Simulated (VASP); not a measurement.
An input for the unnamed code (written as the equivalent of a VASP run, and not itself run):

Unnamed-code input:
```yaml
crystal:
  lattice:
    - [0.0302658, 2.0177178, 2.0177178]
    - [2.0479835, 0.0000000, 2.0479835]
    - [2.0177178, 2.0177178, 0.0302658]
  atoms:
    - { symbol: Al, position: [0.0000000, 0.0000000, 0.0000000] }
kpoints:
  mp_grid: { grid: [14, 14, 14] }
hamiltonian:
  xc: pbe
  pseudopotentials: { kind: paw }
scf:
  occupations: { method: methfessel_paxton, width: 0.1 }
  max_iter: 100
output: { forces: true, stress: true, eigenvalues: true }
```

### Question
Write the VASP files for the same calculation (PBE).

### Answer
Several could match; the one computed here: 
### KPOINTS
```
Automatic mesh
0
gamma
14 14 14
```

INCAR:
```
ALGO = Normal
EDIFF = 1E-7
ENCUT = 480
GGA = PE
ISIF = 2
ISMEAR = 1
LASPH = .TRUE.
LCHARG = .FALSE.
LREAL = .FALSE.
LWAVE = .FALSE.
NELM = 100
PREC = Accurate
SIGMA = 0.1
SYSTEM = Al
```

### POSCAR
```
Al
1
    0.0302657667     2.0177177771     2.0177177771
    2.0479835437     0.0000000000     2.0479835437
    2.0177177771     2.0177177771     0.0302657667
Al
1
Direct
  0.0000000000   0.0000000000   0.0000000000
```

POTCAR, in this order: Al (PBE.64 set). Program: vasp_std.

What does not carry over: each code has its own PAW files, so the cut-off isn't converted (ENCUT is set for VASP's; basis.ecutwfc is left out, and the unnamed code then takes the one that its files recommend); the unnamed code stops its SCF on the density residual and VASP on the energy change (EDIFF).

The compound is Al in the fcc structure. This cell was strained or had an atom moved on purpose.
